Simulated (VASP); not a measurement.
Calculation: optB86b-vdW, VASP's PBE PAW potentials (set 64) (plane waves; VASP).

VASP input:

File POSCAR:
```
ZnS
5.5111940
  0.0000000000   0.5000000406   0.5000000406
  0.5000000406   0.0000000000   0.5000000406
  0.5000000406   0.5000000406   0.0000000000
Zn S
1 1
Cartesian
  0.0000000000   0.0000000000   0.0000000000
  0.2500000203   0.2500000203   0.2500000203
```

INCAR:
```
# general
SYSTEM  =ZnS
PREC    =Accurate
ENCUT   =520   # plane-wave cut-off (eV)
LREAL   =F   # projection in real space or not
LASPH   =T

# electronic loop
EDIFF   =1E-7   # SCF stop (eV)
NELM    =100   # most electronic steps
ALGO    =Normal
LMAXMIX =4   # l cut-off of mixed one-centre charges

# smearing
ISMEAR  =0
SIGMA   =0.05   # width (eV)

# functional
GGA     =MK
LUSE_VDW=T
AGGAC   =0.0
PARAM1  =0.1234
PARAM2  =1.0

# ions
ISIF    =2

# output
LWAVE   =F
LCHARG  =F
```

File KPOINTS:
```
Regular mesh
0
gamma
  8 8 8
0 0 0
```

POTCAR, in this order: Zn S (PBE.64 set). Program: vasp_std.

The run wrote:

**OUTCAR**
```
 ion  position               nearest neighbor table
   1  0.000  0.000  0.000-   2 2.39   2 2.39   2 2.39   2 2.39
   2  0.250  0.250  0.250-   1 2.39   1 2.39   1 2.39   1 2.39
  LATTYP: Found a face centered cubic cell.
 ALAT       =     5.5111944480
 Subroutine PRICEL returns:
 Original cell was already a primitive cell.
 Subroutine GETGRP returns: Found 24 space group operations
The static configuration has the point symmetry T_d .
The dynamic configuration has the point symmetry T_d .
 Subroutine INISYM returns: Found 24 space group operations
 Subroutine IBZKPT returns following result:
 Found     29 irreducible k-points:

 Following reciprocal coordinates:
            Coordinates               Weight
  0.000000  0.000000  0.000000      1.000000
  0.125000  0.000000  0.000000      8.000000
  0.250000  0.000000  0.000000      8.000000
  0.375000  0.000000  0.000000      8.000000
  0.500000  0.000000  0.000000      4.000000
  0.125000  0.125000  0.000000      6.000000
  0.250000  0.125000  0.000000     24.000000
  0.375000  0.125000  0.000000     24.000000
  0.500000  0.125000  0.000000     24.000000
 -0.375000  0.125000  0.000000     24.000000
 -0.250000  0.125000  0.000000     24.000000
 -0.125000  0.125000  0.000000     12.000000
  0.250000  0.250000  0.000000      6.000000
  0.375000  0.250000  0.000000     24.000000
  0.500000  0.250000  0.000000     24.000000
 -0.375000  0.250000  0.000000     24.000000
 -0.250000  0.250000  0.000000     12.000000
  0.375000  0.375000  0.000000      6.000000
  0.500000  0.375000  0.000000     24.000000
 -0.375000  0.375000  0.000000     12.000000
  0.500000  0.500000  0.000000      3.000000
  0.375000  0.250000  0.125000     24.000000
  0.500000  0.250000  0.125000     48.000000
 -0.375000  0.250000  0.125000     24.000000
  0.500000  0.375000  0.125000     24.000000
 -0.375000  0.375000  0.125000     48.000000
 -0.250000  0.375000  0.125000     24.000000
 -0.375000  0.500000  0.125000     12.000000
 -0.250000  0.500000  0.250000      6.000000
   k-points           NKPTS =     29   k-points in BZ     NKDIM =     29   number of bands    NBANDS=     13
   number of dos      NEDOS =    301   number of ions     NIONS =      2
   total plane-waves  NPLWV =  27000
   dimension x,y,z NGX =    30 NGY =   30 NGZ =   30
   dimension x,y,z NGXF=    60 NGYF=   60 NGZF=   60
   ions per type =               1   1
   PREC   = accura    normal or accurate (medium, high low for compatibility)
   ISTART =      0    job   : 0-new  1-cont  2-samecut
   ICHARG =      2    charge: 1-file 2-atom 10-const
   ISPIN  =      1    spin polarized calculation?
   LNONCOLLINEAR =      F non collinear calculations
   LSORBIT =      F    spin-orbit coupling
   INIWAV =      1    electr: 0-lowe 1-rand  2-diag
   ENCUT  =  520.0 eV  38.22 Ry    6.18 a.u.   7.25  7.25  7.25*2*pi/ulx,y,z
   NELM   =    100;   NELMIN=  2; NELMDL= -5     # of ELM steps
   EDIFF  = 0.1E-06   stopping-criterion for ELM
   LREAL  =      F    real-space projection
   NLSPLINE    = F    spline interpolate recip. space projectors
   LMAXMIX     =    4 max onsite mixed and CHGCAR
   VOSKOWN=      0    Vosko Wilk Nusair interpolation
   EDIFFG = 0.1E-05   stopping-criterion for IOM
   NSW    =      0    number of steps for IOM
   NBLOCK =      1;   KBLOCK =      1    inner block; outer block
   IBRION =     -1    ionic relax: 0-MD 1-quasi-New 2-CG
   NFREE  =      0    steps in history (QN), initial steepest desc. (CG)
   ISIF   =      2    stress and relaxation
   ISYM   =      2    0-nonsym 1-usesym 2-fastsym
   TEIN   =    0.0    initial temperature
   TEBEG  =    0.0;   TEEND  =   0.0 temperature during run
   SMASS  =  -3.00    Nose mass-parameter (am)
...
```

File OSZICAR:
```
       N       E                     dE             d eps       ncg     rms          rms(c)
DAV:   1     0.936602491943E+02    0.93660E+02   -0.89502E+03   754   0.162E+03
DAV:   2     0.338227636469E+01   -0.90278E+02   -0.85808E+02   809   0.279E+02
DAV:   3    -0.268511522349E+01   -0.60674E+01   -0.60409E+01   954   0.727E+01
DAV:   4    -0.276103798787E+01   -0.75923E-01   -0.75899E-01   839   0.871E+00
DAV:   5    -0.276223341102E+01   -0.11954E-02   -0.11954E-02   909   0.109E+00    0.625E+00
DAV:   6    -0.237167946655E+01    0.39055E+00   -0.93466E-01  1117   0.347E+01    0.485E+00
DAV:   7    -0.236051799153E+01    0.11161E-01   -0.28297E-01   814   0.523E+00    0.255E+00
DAV:   8    -0.235999248821E+01    0.52550E-03   -0.47291E-03   829   0.665E-01    0.703E-01
DAV:   9    -0.236019159658E+01   -0.19911E-03   -0.80790E-04   882   0.304E-01    0.115E-01
DAV:  10    -0.236028681350E+01   -0.95217E-04   -0.12325E-04   799   0.130E-01    0.580E-02
DAV:  11    -0.236029817948E+01   -0.11366E-04   -0.28950E-05   862   0.895E-02    0.564E-03
DAV:  12    -0.236029884662E+01   -0.66714E-06   -0.15336E-06   862   0.197E-02    0.641E-03
DAV:  13    -0.236029881032E+01    0.36293E-07   -0.29855E-07   849   0.120E-02
   1 F= -.23602988E+01 E0= -.23602988E+01  d E =-.188432E-17
```

File OUTCAR:
```
------------------------ aborting loop because EDIFF is reached ----------------------------------------
  FORCE on cell =-STRESS in cart. coord.  units (eV):
  Direction    XX          YY          ZZ          XY          YZ          ZX
  --------------------------------------------------------------------------------------
  Total       -0.9820170     -0.9820170     -0.9820170      0.0000000      0.0000000     -0.0000000
  in kB      -37.5969289    -37.5969289    -37.5969289      0.0000000      0.0000000     -0.0000000
  external PRESSURE =     -37.5969289 kB  Pullay stress =       0.0000000 kB
  volume of cell :       41.85
      direct lattice vectors                 reciprocal lattice vectors
     0.000000000  2.755597224  2.755597224    -0.181448869  0.181448869  0.181448869
     2.755597224  0.000000000  2.755597224     0.181448869 -0.181448869  0.181448869
     2.755597224  2.755597224  0.000000000     0.181448869  0.181448869 -0.181448869
  FREE ENERGIE OF THE ION-ELECTRON SYSTEM (eV)
  ---------------------------------------------------
  free  energy   TOTEN  =        -2.3602988103 eV

  energy  without entropy=       -2.3602988103  energy(sigma->0) =       -2.36029881
```
(Selected blocks of OUTCAR.)

The compound is ZnS in the zinc blende structure. This cell is one point of a volume scan, at 1.06 of the reference volume.
